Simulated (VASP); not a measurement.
# CHCl₂F: screened Coulomb integrals of an active space by constrained RPA

CHCl₂F, molecule in box, 5 atoms in the cell.

| Functional | Screened Coulomb integral, mean over all pairs of target states (eV) | Bare Coulomb integral, mean over all pairs (eV) | Screened exchange between different states, mean (eV) | Bare exchange between different states, mean (eV) | Time (s) |
|---|---|---|---|---|---|
| LDA | 6.89 | 9.16 | 0.29 | 0.46 | 498 |
| PBE | 6.88 | 9.11 | 0.29 | 0.45 | 482 |
| r2SCAN | 7.12 | 9.25 | 0.31 | 0.47 | 697 |
| PBE0 | 5.59 | 6.72 | 0.03 | 0.04 | 366 |
| HSE06 | 5.50 | 6.75 | 0.04 | 0.04 | 363 |

Limits: the cutoff lies under the usual one of these potentials, so the numbers hold a basis-set error; the molecule sits in a small periodic box, and no larger one was tried; rows 4, 5: state 2 reaches far out, so the box's size bears on the integrals with it.

## Input of the first row

INCAR.step1:
```
SYSTEM = HCCl2F
ENCUT = 420
PREC = Accurate
ISMEAR = -1
SIGMA = 0.02
LASPH = .True.
EDIFF = 1E-7
GGA = CA
ALGO = Normal
NELM = 150
LWAVE = .True.
LCHARG = .False.
```

INCAR.step2, as INCAR.step1 but for:
```
- ALGO = Normal
- NELM = 150
+ ALGO = Exact
+ NELM = 1
+ NBANDS = 133
+ LOPTICS = .True.
```

INCAR.step3:
```
SYSTEM = HCCl2F
ENCUT = 420
PREC = Accurate
ISMEAR = -1
SIGMA = 0.02
LASPH = .True.
GGA = CA
ALGO = CRPA
NBANDS = 136
ENCUTGW = 90
PRECFOCK = Fast
LOCALIZED_BASIS = BLOCH
LWAVE = .False.
LCHARG = .False.
NCRPA_BANDS = 13 14
NTARGET_STATES = 13 14
```

KPOINTS:
```
k-points
0
Gamma
  1 1 1
```

POSCAR:
```
HCCl2F
1.0
    7.5800000000      0.0000000000      0.0000000000
    0.0000000000      6.9900000000      0.0000000000
    0.0000000000      0.0000000000      7.4000000000
F C Cl H
1 1 2 1
Direct
    0.3996899700      0.5032475000      0.6619932500
    0.4784498700      0.4985121700      0.4998716200
    0.6702044900      0.3574248900      0.5128716100
    0.3297955100      0.4091559400      0.3380067500
    0.5164709800      0.6425751100      0.4602499900
```

Commands (each step's output is kept before the next begins):
```
cat potpaw_LDA.64/F_GW/POTCAR potpaw_LDA.64/C_GW/POTCAR potpaw_LDA.64/Cl_GW/POTCAR potpaw_LDA.64/H_GW/POTCAR > POTCAR
cp INCAR.step1 INCAR
mpirun -np 4 vasp_std > vasp.out
cp INCAR.step2 INCAR
mpirun -np 4 vasp_std > vasp.out
cp INCAR.step3 INCAR
mpirun -np 4 vasp_std > vasp.out
```

Changes of the last row against the first:
```
(all steps)
- GGA = CA
+ GGA = PE
+ LHFCALC = True
+ HFSCREEN = 0.2
- cat potpaw_LDA.64/F_GW/POTCAR potpaw_LDA.64/C_GW/POTCAR potpaw_LDA.64/Cl_GW/POTCAR potpaw_LDA.64/H_GW/POTCAR > POTCAR
+ cat potpaw_PBE.64/F_GW/POTCAR potpaw_PBE.64/C_GW/POTCAR potpaw_PBE.64/Cl_GW/POTCAR potpaw_PBE.64/H_GW/POTCAR > POTCAR
```

VASP 6.6.1 took 498 s on 4 cores (Intel Xeon 6975P-C (Granite Rapids)), a shared host.
